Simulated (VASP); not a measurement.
Method: revPBE GGA, VASP's PBE PAW potentials (set 64) (plane waves; VASP 6.6.1).

A VASP calculation is set up with these files.

**KPOINTS**
```
Automatic mesh
0
Gamma
6 6 3
0 0 0
```

**INCAR**
```
SYSTEM = PbI2
PREC = Accurate
ENCUT = 520
EDIFF = 1E-7
NELM = 100
ALGO = Normal
LREAL = .FALSE.
LASPH = .TRUE.
ISMEAR = -5
GGA = RE
LMAXMIX = 4
LWAVE = .FALSE.
LCHARG = .TRUE.
LORBIT = 11
NEDOS = 601
ISIF = 2
LEFG = .TRUE.
```

### POSCAR
```
PbI2
1
    2.3846903631    -4.1304050489     0.0000000000
    2.3846903631     4.1304050489     0.0000000000
    0.0000000000     0.0000000000     9.0590011332
Pb I
1 2
Direct
  0.0000000000   0.0000000000   0.0000000000
  0.3333330000   0.6666670000   0.2034649358
  0.6666670000   0.3333330000   0.7965350642
```

POTCAR, in this order: Pb_d I (PBE.64 set). Program: vasp_std.

Output

OSZICAR:
```
       N       E                     dE             d eps       ncg     rms          rms(c)
DAV:   1     0.233771751448E+03    0.23377E+03   -0.11189E+04   612   0.128E+03
DAV:   2     0.128450870936E+02   -0.22093E+03   -0.21725E+03   780   0.312E+02
DAV:   3    -0.758557920416E+01   -0.20431E+02   -0.20353E+02   786   0.104E+02
DAV:   4    -0.823619289840E+01   -0.65061E+00   -0.65029E+00   840   0.258E+01
DAV:   5    -0.824656076516E+01   -0.10368E-01   -0.10367E-01   774   0.261E+00    0.310E+00
DAV:   6    -0.797689074805E+01    0.26967E+00   -0.66926E-01   736   0.539E+00    0.214E+00
DAV:   7    -0.797075577345E+01    0.61350E-02   -0.27288E-01   756   0.260E+00    0.122E+00
DAV:   8    -0.797683045199E+01   -0.60747E-02   -0.34552E-02   630   0.173E+00    0.259E-01
DAV:   9    -0.797708585356E+01   -0.25540E-03   -0.52009E-03   662   0.562E-01    0.107E-01
DAV:  10    -0.797742758000E+01   -0.34173E-03   -0.91154E-04   630   0.232E-01    0.435E-02
DAV:  11    -0.797749224692E+01   -0.64667E-04   -0.20793E-04   680   0.818E-02    0.170E-02
DAV:  12    -0.797749106890E+01    0.11780E-05   -0.29004E-05   794   0.292E-02    0.747E-03
DAV:  13    -0.797749051362E+01    0.55529E-06   -0.75300E-06   642   0.160E-02    0.106E-02
DAV:  14    -0.797749040810E+01    0.10551E-06   -0.98901E-07   744   0.567E-03    0.513E-03
DAV:  15    -0.797749077015E+01   -0.36205E-06   -0.17941E-07   524   0.258E-03    0.160E-03
DAV:  16    -0.797749079120E+01   -0.21050E-07   -0.14192E-08   376   0.826E-04
   1 F= -.79774908E+01 E0= -.79774908E+01  d E =0.000000E+00
```

**OUTCAR**
```
------------------------ aborting loop because EDIFF is reached ----------------------------------------
  FORCE on cell =-STRESS in cart. coord.  units (eV):
  Direction    XX          YY          ZZ          XY          YZ          ZX
  --------------------------------------------------------------------------------------
  Total       -0.0074423     -0.0074423      0.0385101      0.0000000      0.0000000     -0.0000000
  in kB       -0.0668164     -0.0668164      0.3457401      0.0000000      0.0000000     -0.0000000
  external PRESSURE =       0.0707024 kB  Pullay stress =       0.0000000 kB
  volume of cell :      178.46
      direct lattice vectors                 reciprocal lattice vectors
     2.384690363 -4.130405049  0.000000000     0.209670827 -0.121053503  0.000000000
     2.384690363  4.130405049  0.000000000     0.209670827  0.121053503  0.000000000
     0.000000000  0.000000000  9.059001133     0.000000000  0.000000000  0.110387446
  FREE ENERGIE OF THE ION-ELECTRON SYSTEM (eV)
  ---------------------------------------------------
  free  energy   TOTEN  =        -7.9774907912 eV

  energy  without entropy=       -7.9774907912  energy(sigma->0) =       -7.97749079

 total charge

# of ion       s       p       d       tot
------------------------------------------
    1        1.505   0.442   9.836  11.783
    2        1.510   2.777   0.007   4.294
    3        1.510   2.777   0.007   4.294
--------------------------------------------------
tot          4.525   5.996   9.851  20.371

 Electric field gradients after diagonalization (V/A^2)
 (convention: |V_zz| > |V_xx| > |V_yy|)
----------------------------------------------------------------------
 ion       V_xx      V_yy      V_zz     asymmetry (V_yy - V_xx)/ V_zz
----------------------------------------------------------------------
   1     -13.809   -13.804    27.613       0.000
   2      12.176    12.176   -24.352       0.000
   3      12.176    12.176   -24.352       0.000
```
(Selected blocks of OUTCAR.)

File OUTCAR:
```
 val. band max:       -0.2804501075   @ k =   0.1667   0.1667   0.3333

 cond. band min:       2.2960800310   @ k =   0.0000   0.0000   0.3333


 Fermi energy:        -0.2706254846

 k-point     1 :       0.0000    0.0000    0.0000
  band No.  band energies     occupation
      1     -16.2149      2.00000
      2     -16.2102      2.00000
      3     -16.2102      2.00000
      4     -16.2026      2.00000
      5     -16.2026      2.00000
      6     -11.6392      2.00000
      7     -11.1913      2.00000
      8      -6.6863      2.00000
      9      -0.9484      2.00000
     10      -0.9483      2.00000
     11      -0.8722      2.00000
     12      -0.7397      2.00000
     13      -0.7397      2.00000
     14      -0.6758      2.00000
     15       2.3277      0.00000
     16       3.1951      0.00000
     17       3.1951      0.00000
     18       5.5663      0.00000

 k-point     2 :       0.1667    0.0000    0.0000
  band No.  band energies     occupation
      1     -16.2164      2.00000
      2     -16.2131      2.00000
      3     -16.2100      2.00000
      4     -16.2028      2.00000
      5     -16.2001      2.00000
      6     -11.5490      2.00000
      7     -11.1506      2.00000
      8      -6.8015      2.00000
      9      -1.6375      2.00000
     10      -1.2222      2.00000
     11      -1.1627      2.00000
     12      -0.8368      2.00000
     13      -0.6853      2.00000
     14      -0.3103      2.00000
     15       2.7603      0.00000
     16       3.2813      0.00000
     17       3.4158      0.00000
     18       6.1485      0.00000

 k-point     3 :       0.3333   -0.0000    0.0000
  band No.  band energies     occupation
      1     -16.2283      2.00000
      2     -16.2109      2.00000
      3     -16.2105      2.00000
      4     -16.2023      2.00000
      5     -16.1943      2.00000
      6     -11.3360      2.00000
      7     -11.0824      2.00000
      8      -7.0683      2.00000
      9      -2.3250      2.00000
...
```

Without a dispersion term in the relaxation, distances and binding between the weakly bound layers, chains or molecules are unreliable, and so is what depends on them. Unless said otherwise, spin-orbit coupling is left out, though it shifts the bands of the heavy elements here.

The compound is PbI2 in the 1T layered structure. It was relaxed first, which changed the volume by +42 %.
